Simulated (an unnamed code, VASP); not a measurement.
**Cross-check of ZrSe2 between VASP and the unnamed code**

Aim: how closely do two programs agree when they are given the same cell, functional and k mesh? The cell is taken from a series of runs on this material, whose earlier steps may have relaxed, scaled, displaced or heated it; both programs get it as it stands.

Program: the unnamed code. Level of theory: plane waves, with VASP 6.6.1 beside it; LDA. Results are calculated unless marked as measured.

## 1. Set-up

The cell holds 3 atoms: 1 Zr and 2 Se. Its edges and angles: a = 3.613 Å, b = 3.640 Å, c = 30.460 Å, α = 90.0°, β = 90.0°, γ = 119.8°. Vacuum lies along c.

## 2. VASP: zone-centre phonons, LDA, pair 1

Second derivatives magnify differences that forces hide, and they need a tight electronic threshold.

Lines of VASP's logs that name or quote its potential files are left out.

Input file INCAR:

```
SYSTEM = ZrSe2
PREC = Accurate
ENCUT = 500
EDIFF = 1E-08
NELM = 120
ISMEAR = 0
SIGMA = 0.01
LREAL = .FALSE.
ALGO = Normal
GGA = PW92
NBANDS = 18
LASPH = .TRUE.
LORBIT = 11
LWAVE = .FALSE.
LCHARG = .FALSE.
ISIF = 2
IBRION = 8
GGA_COMPAT = .FALSE.
EFERMI = MIDGAP
NELMDL = -8
KPAR = 2
```

Input file POSCAR:

```
ZrSe2
1.0
    3.6130792839      0.0000000000      0.0000000000
   -1.8065396420      3.1603086302      0.0000000000
    0.0000000000      0.0000000000     30.4600000000
Zr Se
1 2
Direct
    0.3340626140      0.6681252280      0.3282994091
    0.6663020263      0.3326040526      0.3830433097
    0.6663020263      0.3326040526      0.2735555085
```

Input file KPOINTS:

```
Automatic mesh
0
Gamma
9 9 1
0 0 0
```

The projector-augmented-wave data sets are Zr_sv and Se (LDA family, release 64).

Launch:

```sh
$ mpirun -np 2 vasp_std
```

Numbers of over 12 decimals in the logs are rounded to 6 here.

The log of the run:

```text
[banner, memory and clock lines left out]
running    2 mpi-ranks, on    1 nodes
 distrk:  each k-point on    1 cores,    2 groups
 distr:  one band on    1 cores,    1 groups

 POSCAR found type information on POSCAR ZrSe
 POSCAR found :  2 types and       3 ions
|                                                                             |
|               ----> ADVICE to this user running VASP <----                  |
|                                                                             |
|     You enforced a specific xc type in the INCAR file but a different       |
|     [... a line on the potential file left out ...]
|     I HOPE YOU KNOW WHAT YOU ARE DOING!                                     |
|                                                                             |

 LDA part: xc-table for (Slater(with rela. corr.)+PW92), standard interpolation
 POSCAR, INCAR and KPOINTS ok, starting setup
 FFT: planning ... GRIDC
 FFT: planning ... GRID_SOFT
 FFT: planning ... GRID
 WAVECAR not read
 entering main loop
       N       E                     dE             d eps       ncg     rms          rms(c)
DAV:   1     0.165412885813E+03    0.16541E+03   -0.97712E+03  1164   0.937E+02
DAV:   2    -0.208114415801E+01   -0.16749E+03   -0.16387E+03  1242   0.212E+02
DAV:   3    -0.219385498983E+02   -0.19857E+02   -0.19806E+02  1668   0.668E+01
DAV:   4    -0.225826814084E+02   -0.64413E+00   -0.64300E+00  1312   0.108E+01
DAV:   5    -0.226033487587E+02   -0.20667E-01   -0.20645E-01  1464   0.170E+00
DAV:   6    -0.226036324506E+02   -0.28369E-03   -0.28365E-03  1238   0.218E-01
DAV:   7    -0.226036389659E+02   -0.65153E-05   -0.65150E-05  1390   0.310E-02
DAV:   8    -0.226036391381E+02   -0.17223E-06   -0.17213E-06  1248   0.467E-03    0.141E+01
DAV:   9    -0.211663372864E+02    0.14373E+01   -0.56327E+00  1044   0.127E+01    0.591E+00
DAV:  10    -0.210620232979E+02    0.10431E+00   -0.74902E-01  1060   0.460E+00    0.240E+00
DAV:  11    -0.210425674205E+02    0.19456E-01   -0.13403E-01  1246   0.192E+00    0.453E-01
DAV:  12    -0.210406071610E+02    0.19603E-02   -0.92564E-03  1156   0.691E-01    0.180E-01
DAV:  13    -0.210403957253E+02    0.21144E-03   -0.17546E-03  1200   0.280E-01    0.605E-02
DAV:  14    -0.210404553548E+02   -0.59630E-04   -0.13400E-04  1068   0.716E-02    0.391E-02
[...]
DAV:  22    -0.210413364525E+02   -0.42426E-05   -0.87449E-08  1072   0.122E-03    0.583E-04
DAV:  23    -0.210413408288E+02   -0.43763E-05   -0.13369E-07   970   0.895E-04    0.437E-04
DAV:  24    -0.210413431052E+02   -0.22764E-05   -0.70503E-08  1072   0.562E-04    0.355E-04
DAV:  25    -0.210413437732E+02   -0.66796E-06   -0.41918E-09  1000   0.226E-04    0.850E-05
DAV:  26    -0.210413441699E+02   -0.39667E-06   -0.33508E-09   964   0.216E-04    0.170E-04
DAV:  27    -0.210413442167E+02   -0.46868E-07    0.76015E-10   736   0.121E-04    0.529E-05
DAV:  28    -0.210413442459E+02   -0.29211E-07    0.98557E-10   716   0.460E-05    0.205E-05
DAV:  29    -0.210413442520E+02   -0.60204E-08    0.11039E-09   594   0.202E-05
   1 F= -.21041344E+02 E0= -.21041344E+02  d E =0.000000E+00
 Linear response reoptimize wavefunctions to high precision
DAV:   1    -0.210413442540E+02   -0.20455E-08    0.11124E-09   722   0.129E-05
DAV:   2    -0.210413442540E+02    0.12733E-10    0.11226E-09   554   0.436E-06
DAV:   3    -0.210413442540E+02   -0.14552E-10    0.11216E-09   550   0.200E-06
 Linear response DOF=           6
 Linear response progress:
  Degree of freedom:   1/  6
       N       E                     dE             d eps       ncg     rms          rms(c)
RMM:   1    -0.691207493248E+00   -0.69121E+00    0.28941E+00  1666   0.137E+01
RMM:   2    -0.640591581235E+00    0.50616E-01   -0.18286E-01  2341   0.259E+00    0.208E-01
RMM:   3    -0.642598669040E+00   -0.20071E-02   -0.35705E-02  2628   0.744E-01    0.864E-02
RMM:   4    -0.644768466740E+00   -0.21698E-02   -0.66316E-03  3396   0.261E-01    0.506E-02
RMM:   5    -0.645120815800E+00   -0.35235E-03   -0.72371E-04  3315   0.902E-02    0.150E-02
RMM:   6    -0.645069203328E+00    0.51612E-04   -0.90903E-05  3408   0.379E-02    0.194E-03
RMM:   7    -0.645041624627E+00    0.27579E-04   -0.24860E-05  3436   0.182E-02    0.158E-03
[...]
RMM:  14    -0.646218780666E+00   -0.23145E-06    0.12562E-06  2269   0.125E-03    0.270E-05
RMM:  15    -0.646218837685E+00   -0.57018E-07    0.15417E-06  2295   0.103E-03    0.385E-05
RMM:  16    -0.646218610050E+00    0.22763E-06    0.15931E-06  2074   0.885E-04    0.668E-05
RMM:  17    -0.646218844543E+00   -0.23449E-06    0.18306E-06  2132   0.756E-04    0.808E-05
RMM:  18    -0.646218795648E+00    0.48895E-07    0.17836E-06  2018   0.646E-04    0.943E-05
RMM:  19    -0.646218606553E+00    0.18910E-06    0.18667E-06  2022   0.574E-04    0.103E-04
RMM:  20    -0.646218102621E+00    0.50393E-06    0.18157E-06  2094   0.514E-04    0.129E-04
RMM:  21    -0.646217122964E+00    0.97966E-06    0.18351E-06  2231   0.481E-04    0.170E-04
RMM:  22    -0.646218965860E+00   -0.18429E-05    0.17895E-06  2363   0.465E-04    0.115E-04
RMM:  23    -0.646219632031E+00   -0.66617E-06    0.17599E-06  2156   0.373E-04    0.105E-04
RMM:  24    -0.646219642106E+00   -0.10075E-07    0.17006E-06  2175   0.307E-04    0.111E-04
[...]
RMM:  23    -0.808409643013E+00    0.87657E-07   -0.23773E-06  1932   0.287E-04    0.286E-05
RMM:  24    -0.808409936677E+00   -0.29366E-06   -0.21319E-06  2123   0.266E-04    0.530E-05
RMM:  25    -0.808409933574E+00    0.31023E-08   -0.19425E-06  1748   0.223E-04    0.600E-05
RMM:  26    -0.808409960254E+00   -0.26680E-07   -0.17518E-06  1720   0.197E-04    0.680E-05
RMM:  27    -0.808409963221E+00   -0.29673E-08   -0.15561E-06  1029   0.174E-04    0.737E-05
RMM:  28    -0.808409964167E+00   -0.94532E-09   -0.13972E-06   926   0.155E-04    0.786E-05
RMM:  29    -0.808409953817E+00    0.10349E-07   -0.12467E-06  1049   0.138E-04    0.825E-05
RMM:  30    -0.808409879251E+00    0.74566E-07   -0.11388E-06  2018   0.128E-04    0.827E-05
 first order change of Fermi-energy  -0.59749E-04
 force on displaced ion       1 direction 3 :  -0.000   0.002 -13.957
 Linear response progress:
  Degree of freedom:   4/  6
       N       E                     dE             d eps       ncg     rms          rms(c)
RMM:   1    -0.843795246814E-01   -0.84380E-01   -0.20451E-02  3757   0.130E+00
RMM:   2    -0.781757287821E-01    0.62038E-02   -0.70892E-03  2849   0.389E-01    0.935E-02
RMM:   3    -0.784839344456E-01   -0.30821E-03   -0.78140E-04  3127   0.128E-01    0.520E-02
RMM:   4    -0.788790060126E-01   -0.39507E-03   -0.27747E-04  3050   0.759E-02    0.970E-03
RMM:   5    -0.788799944310E-01   -0.98842E-06   -0.78992E-05  3460   0.310E-02    0.530E-03
RMM:   6    -0.788826573288E-01   -0.26629E-05   -0.15792E-05  3546   0.130E-02    0.266E-03
RMM:   7    -0.788888219448E-01   -0.61646E-05   -0.30405E-06  3569   0.583E-03    0.165E-03
RMM:   8    -0.788908601113E-01   -0.20382E-05   -0.81086E-08  3597   0.284E-03    0.351E-04
RMM:   9    -0.788914315934E-01   -0.57148E-06    0.33713E-06  3651   0.134E-03    0.253E-04
RMM:  10    -0.788914640052E-01   -0.32412E-07   -0.94355E-07  3757   0.670E-04    0.871E-05
RMM:  11    -0.788915246968E-01   -0.60692E-07    0.16431E-06  3821   0.342E-04    0.696E-05
RMM:  12    -0.788914684135E-01    0.56283E-07   -0.24835E-07  3724   0.181E-04    0.722E-06
RMM:  13    -0.788914740328E-01   -0.56193E-08    0.46582E-07  3829   0.962E-05    0.125E-05
RMM:  14    -0.788914919113E-01   -0.17878E-07   -0.57786E-08  3721   0.542E-05    0.478E-06
RMM:  15    -0.788914958752E-01   -0.39639E-08    0.14753E-07  3805   0.296E-05    0.379E-06
RMM:  16    -0.788914951020E-01    0.77313E-09   -0.15579E-08  3637   0.163E-05    0.291E-06
 first order change of Fermi-energy  -0.25938E-03
 force on displaced ion       2 direction 1 :  -2.448   0.033  -0.004
 Linear response progress:
  Degree of freedom:   5/  6
       N       E                     dE             d eps       ncg     rms          rms(c)
RMM:   1    -0.847395096401E-01   -0.84740E-01   -0.20635E-02  2291   0.130E+00
RMM:   2    -0.784235066639E-01    0.63160E-02   -0.70905E-03  1741   0.389E-01    0.938E-02
RMM:   3    -0.787240871173E-01   -0.30058E-03   -0.90854E-04  1917   0.134E-01    0.521E-02
RMM:   4    -0.791175110279E-01   -0.39342E-03   -0.27634E-04  1847   0.761E-02    0.991E-03
RMM:   5    -0.791217737979E-01   -0.42628E-05   -0.79898E-05  2122   0.312E-02    0.559E-03
RMM:   6    -0.791230418472E-01   -0.12680E-05   -0.15852E-05  2161   0.133E-02    0.251E-03
RMM:   7    -0.791286625538E-01   -0.56207E-05   -0.29935E-06  2178   0.588E-03    0.147E-03
RMM:   8    -0.791308714045E-01   -0.22089E-05   -0.13680E-06  2199   0.283E-03    0.446E-04
RMM:   9    -0.791312603958E-01   -0.38899E-06    0.47210E-06  2265   0.134E-03    0.246E-04
RMM:  10    -0.791312640447E-01   -0.36489E-08   -0.83400E-07  2238   0.684E-04    0.427E-05
RMM:  11    -0.791313567331E-01   -0.92688E-07    0.19788E-06  2314   0.346E-04    0.312E-05
RMM:  12    -0.791314064276E-01   -0.49694E-07   -0.18814E-07  2281   0.182E-04    0.203E-05
RMM:  13    -0.791313393651E-01    0.67063E-07    0.69150E-07  2297   0.971E-05    0.403E-06
RMM:  14    -0.791313456302E-01   -0.62651E-08   -0.18452E-07  2325   0.522E-05    0.558E-06
RMM:  15    -0.791313527336E-01   -0.71034E-08    0.20434E-07  2268   0.283E-05    0.397E-06
RMM:  16    -0.791313500758E-01    0.26578E-08   -0.35330E-08  2248   0.157E-05    0.106E-06
 first order change of Fermi-energy   0.53911E+00
 force on displaced ion       2 direction 2 :   0.000  -2.597   0.029
 Linear response progress:
  Degree of freedom:   6/  6
       N       E                     dE             d eps       ncg     rms          rms(c)
RMM:   1    -0.127997192891E+00   -0.12800E+00   -0.11040E-02  2276   0.131E+00
RMM:   2    -0.120637687223E+00    0.73595E-02   -0.76846E-03  1727   0.390E-01    0.181E-01
RMM:   3    -0.120507991272E+00    0.12970E-03   -0.94783E-04  1722   0.146E-01    0.124E-01
RMM:   4    -0.120540443552E+00   -0.32452E-04   -0.34486E-04  1919   0.745E-02    0.522E-02
RMM:   5    -0.120587791396E+00   -0.47348E-04   -0.86081E-05  1943   0.399E-02    0.814E-03
RMM:   6    -0.120560434095E+00    0.27357E-04   -0.27083E-05  2081   0.194E-02    0.396E-03
RMM:   7    -0.120557664565E+00    0.27695E-05   -0.57207E-06  2158   0.923E-03    0.173E-03
RMM:   8    -0.120559818330E+00   -0.21538E-05   -0.11758E-06  2140   0.431E-03    0.601E-04
RMM:   9    -0.120560879528E+00   -0.10612E-05    0.12776E-06  2182   0.202E-03    0.229E-04
RMM:  10    -0.120560932040E+00   -0.52511E-07    0.35937E-06  2221   0.957E-04    0.149E-04
RMM:  11    -0.120560945677E+00   -0.13638E-07    0.22864E-07  2043   0.633E-04    0.102E-04
RMM:  12    -0.120561067487E+00   -0.12181E-06   -0.77770E-08  2155   0.401E-04    0.701E-05
RMM:  13    -0.120561497087E+00   -0.42960E-06   -0.81244E-08  1988   0.340E-04    0.580E-05
RMM:  14    -0.120561615172E+00   -0.11809E-06   -0.23750E-08  2181   0.182E-04    0.243E-05
RMM:  15    -0.120561735406E+00   -0.12023E-06   -0.86031E-09  2080   0.116E-04    0.138E-05
RMM:  16    -0.120561764580E+00   -0.29174E-07    0.12927E-07  2201   0.648E-05    0.135E-05
RMM:  17    -0.120561808606E+00   -0.44025E-07    0.14646E-08  2006   0.547E-05    0.637E-06
RMM:  18    -0.120561817907E+00   -0.93016E-08   -0.10784E-07  2189   0.237E-05    0.361E-06
RMM:  19    -0.120561829426E+00   -0.11518E-07    0.16453E-08  1982   0.206E-05    0.262E-06
RMM:  20    -0.120561829559E+00   -0.13333E-09    0.24083E-08  1981   0.125E-05    0.119E-06
 first order change of Fermi-energy  -0.17513E+00
 force on displaced ion       2 direction 3 :  -0.000   0.078 -10.328
 Linear response finished
```

Hardware: 2 MPI ranks of Intel Xeon 6975P-C (Granite Rapids), shared host.

From OUTCAR (step 2):

```text
ion  position               nearest neighbor table
   1  0.334  0.668  0.328-   3 2.68   2 2.68   3 2.68   2 2.68   3 2.68   2 2.68
   2  0.666  0.333  0.383-   1 2.68   1 2.68   1 2.68
   3  0.666  0.333  0.274-   1 2.68   1 2.68   1 2.68

  LATTYP: Found a base centered orthorhombic cell.
 ALAT       =     3.6130792839
 B/A-ratio  =     1.7493713156
 C/A-ratio  =     8.4304820367

 Subroutine GETGRP returns: Found  4 space group operations
 (whereof  2 operations were pure point group operations)

The static configuration has the point symmetry C_1h.
 The point group associated with its full space group is C_2v.

 Found     25 irreducible k-points:

   k-points           NKPTS =     25   k-points in BZ     NKDIM =     25   number of bands    NBANDS=     18

   dimension x,y,z NGX =    28 NGY =   28 NGZ =  224
   dimension x,y,z NGXF=    56 NGYF=   56 NGZF=  448

   ENCUT  =  500.0 eV  36.75 Ry    6.06 a.u.   6.59  6.64 55.54*2*pi/ulx,y,z

   NELECT =      24.0000    total number of electrons

 k-points in reciprocal lattice and weights: Automatic mesh
   0.00000000  0.00000000  0.00000000       0.012
   0.11111111  0.00000000  0.00000000       0.049
   0.22222222  0.00000000  0.00000000       0.049
   0.33333333  0.00000000  0.00000000       0.049
   0.44444444  0.00000000  0.00000000       0.049
   0.00000000  0.11111111  0.00000000       0.025
   0.11111111  0.11111111  0.00000000       0.049
   0.22222222  0.11111111  0.00000000       0.049
   0.33333333  0.11111111  0.00000000       0.049
[...]
0.00000000  0.44444444  0.00000000       0.025
   0.11111111  0.44444444  0.00000000       0.025

 average (electrostatic) potential at core
       1 -87.4285       2 -67.3363       3 -67.3363

  Total       -0.1341781     -0.4754876      0.0972854      0.0000000      0.0000000      0.0000000
  in kB       -0.6180951     -2.1903466      0.4481481      0.0000000      0.0000000      0.0000000
  external PRESSURE =      -0.7867645 kB  Pullay stress =       0.0000000 kB

  energy-cutoff  :      500.00
  volume of cell :      347.81
      direct lattice vectors                 reciprocal lattice vectors
     3.613079284  0.000000000  0.000000000     0.276772227  0.158212396  0.000000000
    -1.806539642  3.160308630  0.000000000     0.000000000  0.316424792  0.000000000
     0.000000000  0.000000000 30.460000000     0.000000000  0.000000000  0.032829941

 POSITION                                       TOTAL-FORCE (eV/Angst)
 -----------------------------------------------------------------------------------
     -0.00000      2.11148     10.00000        -0.000000      0.000156      0.000000
      1.80654      1.05113     11.66750         0.000000     -0.000078      0.032090
      1.80654      1.05113      8.33250         0.000000     -0.000078     -0.032090
 -----------------------------------------------------------------------------------
    total drift:                                0.000000      0.000116      0.000020

 Eigenvectors and eigenvalues of the dynamical matrix
 ----------------------------------------------------

   1 f  =    7.679277 THz    48.250322 2PiTHz  256.153114 cm-1    31.758924 meV
             X         Y         Z           dx          dy          dz
     -0.000000  2.111482 10.000000     0.000000   -0.000000   -0.796277
      1.806540  1.051131 11.667499     0.000000   -0.003598    0.427737
      1.806540  1.051131  8.332501    -0.000000    0.003598    0.427737

   2 f  =    6.508924 THz    40.896776 2PiTHz  217.114336 cm-1    26.918735 meV
             X         Y         Z           dx          dy          dz
     -0.000000  2.111482 10.000000    -0.000000    0.027298    0.000000
      1.806540  1.051131 11.667499     0.000000   -0.014409    0.706696
      1.806540  1.051131  8.332501     0.000000   -0.014409   -0.706696

   3 f  =    5.847136 THz    36.738638 2PiTHz  195.039458 cm-1    24.181800 meV
             X         Y         Z           dx          dy          dz
     -0.000000  2.111482 10.000000    -0.000000    0.796004    0.000000
      1.806540  1.051131 11.667499     0.000000   -0.427328   -0.024087
      1.806540  1.051131  8.332501     0.000000   -0.427328    0.024087

   4 f  =    5.736388 THz    36.042791 2PiTHz  191.345317 cm-1    23.723785 meV
             X         Y         Z           dx          dy          dz
     -0.000000  2.111482 10.000000    -0.796562   -0.000000   -0.000000
      1.806540  1.051131 11.667499     0.427486    0.000000    0.000000
      1.806540  1.051131  8.332501     0.427486    0.000000   -0.000000

   5 f  =    1.889120 THz    11.869689 2PiTHz   63.014251 cm-1     7.812768 meV
             X         Y         Z           dx          dy          dz
     -0.000000  2.111482 10.000000     0.000000   -0.000000   -0.004393
      1.806540  1.051131 11.667499    -0.000000    0.707098    0.001859
      1.806540  1.051131  8.332501     0.000000   -0.707098    0.001859

   6 f  =    1.768039 THz    11.108917 2PiTHz   58.975435 cm-1     7.312019 meV
             X         Y         Z           dx          dy          dz
     -0.000000  2.111482 10.000000     0.000000    0.000000   -0.000000
      1.806540  1.051131 11.667499     0.707107    0.000000    0.000000
      1.806540  1.051131  8.332501    -0.707107   -0.000000    0.000000

   7 f/i=    0.002071 THz     0.013011 2PiTHz    0.069075 cm-1     0.008564 meV
             X         Y         Z           dx          dy          dz
     -0.000000  2.111482 10.000000     0.000000    0.000000   -0.604917
      1.806540  1.051131 11.667499     0.000000   -0.000399   -0.563061
      1.806540  1.051131  8.332501     0.000000    0.000399   -0.563061

   8 f/i=    0.003624 THz     0.022772 2PiTHz    0.120892 cm-1     0.014989 meV
             X         Y         Z           dx          dy          dz
     -0.000000  2.111482 10.000000     0.000000   -0.604676   -0.000000
      1.806540  1.051131 11.667499     0.000000   -0.563190    0.000195
      1.806540  1.051131  8.332501     0.000000   -0.563190   -0.000195

   9 f/i=    0.003934 THz     0.024717 2PiTHz    0.131219 cm-1     0.016269 meV
             X         Y         Z           dx          dy          dz
     -0.000000  2.111482 10.000000     0.604557    0.000000    0.000000
      1.806540  1.051131 11.667499     0.563254    0.000000    0.000000
      1.806540  1.051131  8.332501     0.563254    0.000000    0.000000

 ELASTIC MODULI CONTR FROM IONIC RELAXATION (kBar)
 Direction    XX          YY          ZZ          XY          YZ          ZX
 --------------------------------------------------------------------------------
 XX         -53.8863    -14.6431   -107.6226      0.0000     -0.0000      0.0000
 YY         -14.6431    -50.9151   -108.8684      0.0000     -0.0000     -0.0000
 ZZ        -107.6226   -108.8684   -350.0191      0.0000     -0.0000     -0.0000
 XY           0.0000      0.0000      0.0000    -23.0976      0.0000      0.0000
 YZ          -0.0000     -0.0000     -0.0000      0.0000    -33.8130      0.0000
 ZX           0.0000     -0.0000     -0.0000      0.0000      0.0000    -17.6830
 --------------------------------------------------------------------------------
```

(Part 1 of 3 ends here.)

[Lines on the potential files, build, host, timing and source positions are cut from VASP's logs without a mark.]

[Logs are printed without paths, hosts, clocks, repeated set-up lines and the standing remarks that a program may print on its own settings, such as how far it seeks lower states.]

[Hosts, paths, dates, database ids (printed as entryN), source tags and the programs' standing remarks are cut or masked in the printed files.]

[VASP runs that did not converge can be left out without a line of their own.]
